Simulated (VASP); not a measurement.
Data:

```yaml
crystal:
  lattice:
    - [4.45328, 0.00000, 0.00000]
    - [0.00000, 4.45328, 0.00000]
    - [0.00000, 0.00000, 2.94303]
  atoms:
    - { symbol: Cr, position: [0.00000, 0.00000, 0.50000] }
    - { symbol: Cr, position: [0.50000, 0.50000, 0.00000] }
    - { symbol: O, position: [0.19726, 0.19726, 0.00000] }
    - { symbol: O, position: [0.80274, 0.80274, 0.00000] }
    - { symbol: O, position: [0.30274, 0.69726, 0.50000] }
    - { symbol: O, position: [0.69726, 0.30274, 0.50000] }
```

These are PBE GGA, VASP's PBE PAW potentials (set 64) (plane waves; VASP 6.6.1) values and carry that method's errors. Run with 400 eV cut-off, 5×5×7 Γ-centred mesh, Gaussian smearing of 0.27 eV, potentials Cr_pv O.

At this cut-off the stress carries a Pulay error, which pulls relaxed volumes low. The run has a spin-polarised start. It ended ferromagnetic, with 4 μB per cell. Other spin orders were not tried in this run.

**Question.** Which forces act on the atoms, in eV/Å?

**Answer.** 
```
atom      Fx      Fy     Fz
----  ------  ------  -----
Cr1    0.000   0.000  0.000
Cr2    0.000   0.000  0.000
O3    -0.083  -0.083  0.000
O4     0.083   0.083  0.000
O5     0.083  -0.083  0.000
O6    -0.083   0.083  0.000
```

**Question.** Give the stress tensor in GPa (positive for a compressed cell).

**Answer.** 
```
 -9.02    0.00    0.00
  0.00   -9.02    0.00
  0.00    0.00  -10.99
```
The pressure is its mean diagonal, -9.68 GPa.

The structure comes from a computed database's CrO2 entry; how it stands against other phases isn't given here. The cell was not relaxed at this level. The k-mesh is coarse (spacing up to 0.30 per Å, 2π included), so the numbers may not be converged in it.
